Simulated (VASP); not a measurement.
Method: revPBE GGA, VASP's PBE PAW potentials (set 64) (plane waves; VASP).

VASP input:

**POSCAR**
```
Cs atom
1
   12.0000000000     0.0000000000     0.0000000000
    0.0000000000    12.5000000000     0.0000000000
    0.0000000000     0.0000000000    13.0000000000
Cs
1
Direct
  0.0000000000   0.0000000000   0.0000000000
```

**INCAR**
```
LMAXMIX=4   # l cut-off of mixed one-centre charges
LREAL=F
LASPH=T   # aspherical one-centre terms
LWAVE=F
SIGMA=0.01   # width (eV)
ISYM=0
NELM=200   # most electronic steps
SYSTEM=Cs atom
ALGO=All   # all-band CG
NUPDOWN=1
ENCUT=520
LCHARG=F
PREC=Normal
ISMEAR=0
EDIFF=1E-6   # SCF stop (eV)
LORBIT=10
MAGMOM=1
GGA=RE   # revPBE
ISPIN=2
```

### KPOINTS
```
Automatic mesh
0
Gamma
1 1 1
0 0 0
```

POTCAR, in this order: Cs_sv (PBE.64 set). Program: vasp_gam. Read from the step before: WAVECAR.

What VASP printed:

File OUTCAR:
```
 ion  position               nearest neighbor table
   1  0.000  0.000  0.000-
 Subroutine IBZKPT returns following result:
 Found      1 irreducible k-points:

 Following reciprocal coordinates:
            Coordinates               Weight
  0.000000  0.000000  0.000000      1.000000
   k-points           NKPTS =      1   k-points in BZ     NKDIM =      1   number of bands    NBANDS=      9
   number of dos      NEDOS =    301   number of ions     NIONS =      1
   total plane-waves  NPLWV = 392000
   dimension x,y,z NGX =    70 NGY =   70 NGZ =   80
   dimension x,y,z NGXF=   140 NGYF=  140 NGZF=  160
   ions per type =               1
   PREC   = normal    normal or accurate (medium, high low for compatibility)
   ISTART =      1    job   : 0-new  1-cont  2-samecut
   ICHARG =      0    charge: 1-file 2-atom 10-const
   ISPIN  =      2    spin polarized calculation?
   LNONCOLLINEAR =      F non collinear calculations
   LSORBIT =      F    spin-orbit coupling
   INIWAV =      1    electr: 0-lowe 1-rand  2-diag
   ENCUT  =  520.0 eV  38.22 Ry    6.18 a.u.  22.31 23.24 24.17*2*pi/ulx,y,z
   NELM   =    200;   NELMIN=  2; NELMDL=  0     # of ELM steps
   EDIFF  = 0.1E-05   stopping-criterion for ELM
   LREAL  =      F    real-space projection
   NLSPLINE    = F    spline interpolate recip. space projectors
   LMAXMIX     =    4 max onsite mixed and CHGCAR
   VOSKOWN=      0    Vosko Wilk Nusair interpolation
   EDIFFG = 0.1E-04   stopping-criterion for IOM
   NSW    =      0    number of steps for IOM
   NBLOCK =      1;   KBLOCK =      1    inner block; outer block
   IBRION =     -1    ionic relax: 0-MD 1-quasi-New 2-CG
   NFREE  =      0    steps in history (QN), initial steepest desc. (CG)
   ISIF   =      2    stress and relaxation
   ISYM   =      0    0-nonsym 1-usesym 2-fastsym
   TEIN   =    0.0    initial temperature
   TEBEG  =    0.0;   TEEND  =   0.0 temperature during run
   SMASS  =  -3.00    Nose mass-parameter (am)
   PSTRESS=    0.0 pullay stress
   NELECT =       9.0000    total number of electrons
   EFERMI =   0.00;   METHOD = LEGACY
   ISMEAR =     0;   SIGMA  =   0.01  broadening in eV -4-tet -1-fermi 0-gaus
   IALGO  =     58    algorithm
   LDIAG  =      T    sub-space diagonalisation (order eigenvalues)
   IMIX   =      4    mixing-type and parameters
     AMIX     =   0.40;   BMIX     =  1.00
     AMIX_MAG =   1.60;   BMIX_MAG =  1.00
     AMIN     =   0.10
   GGA     = RE    functional components
   VOSKOWN =     0    Vosko Wilk Nusair interpolation
   LHFCALC =     F    Hartree Fock is set to
   LHFONE  =     F    Hartree Fock one center treatment
   AEXX    =    0.0000 exact exchange contribution
   IVDW    =     0    specifies the selected vdW correction
   LEPSILON=     F    determine dielectric tensor
   LRPA    =     F    only Hartree local field effects (RPA)
  energy-cutoff  :      520.00
  volume of cell :     1950.00
      direct lattice vectors                 reciprocal lattice vectors
    12.000000000  0.000000000  0.000000000     0.083333333  0.000000000  0.000000000
     0.000000000 12.500000000  0.000000000     0.000000000  0.080000000  0.000000000
     0.000000000  0.000000000 13.000000000     0.000000000  0.000000000  0.076923077
 k-point     1 :   0.0000 0.0000 0.0000  plane waves:   26244
 maximum number of plane-waves:     26244
```

**OSZICAR**
```
       N       E                     dE             d eps       ncg     rms           ort
SDA:   1    -0.158034728803E+00   -0.15803E+00    0.00000E+00     9   0.527E-02   0.000E+00
CGA:   2    -0.160006643043E+00   -0.19719E-02   -0.19815E-02     9   0.184E-02  -0.544E-04
CGA:   3    -0.160437500120E+00   -0.43086E-03   -0.43039E-03     9   0.407E-03   0.260E-04
CGA:   4    -0.160522781476E+00   -0.85281E-04   -0.85357E-04     9   0.120E-03   0.587E-05
CGA:   5    -0.160559708658E+00   -0.36927E-04   -0.36950E-04     9   0.476E-04  -0.386E-06
CGA:   6    -0.160573352820E+00   -0.13644E-04   -0.13693E-04     9   0.167E-04  -0.913E-06
CGA:   7    -0.160577838792E+00   -0.44860E-05   -0.45090E-05     9   0.403E-05  -0.570E-06
CGA:   8    -0.160579018896E+00   -0.11801E-05   -0.12001E-05     9   0.987E-06  -0.290E-06
CGA:   9    -0.160579311325E+00   -0.29243E-06   -0.30615E-06     9   0.276E-06  -0.153E-06
   1 F= -.16057931E+00 E0= -.16057931E+00  d E =-.382328E-16  mag=     1.0000
```

**OUTCAR**
```
------------------------ aborting loop because EDIFF is reached ----------------------------------------
  FORCE on cell =-STRESS in cart. coord.  units (eV):
  Direction    XX          YY          ZZ          XY          YZ          ZX
  --------------------------------------------------------------------------------------
  Total       -0.1004226     -0.0771283     -0.0576765     -0.0000013     -0.0000000      0.0000004
  in kB       -0.0825102     -0.0633708     -0.0473887     -0.0000011     -0.0000000      0.0000003
  external PRESSURE =      -0.0644232 kB  Pullay stress =       0.0000000 kB
  volume of cell :     1950.00
      direct lattice vectors                 reciprocal lattice vectors
    12.000000000  0.000000000  0.000000000     0.083333333  0.000000000  0.000000000
     0.000000000 12.500000000  0.000000000     0.000000000  0.080000000  0.000000000
     0.000000000  0.000000000 13.000000000     0.000000000  0.000000000  0.076923077
 POSITION                                       TOTAL-FORCE (eV/Angst)
 -----------------------------------------------------------------------------------
      0.00000      0.00000      0.00000        -0.000000      0.000000     -0.000000
 -----------------------------------------------------------------------------------
    total drift:                               -0.000000      0.000000     -0.000000
  FREE ENERGIE OF THE ION-ELECTRON SYSTEM (eV)
  ---------------------------------------------------
  free  energy   TOTEN  =        -0.1605793113 eV

  energy  without entropy=       -0.1605793113  energy(sigma->0) =       -0.16057931

 total charge

# of ion       s       p       d       tot
------------------------------------------
    1        1.859   4.690   0.000   6.549

 magnetization (x)

# of ion       s       p       d       tot
------------------------------------------
    1        0.033  -0.014   0.000   0.019
```
(Selected blocks of OUTCAR.)

The atom is in its 6s¹ doublet ground state, with one unpaired electron.

The cell is a free atom in a box.
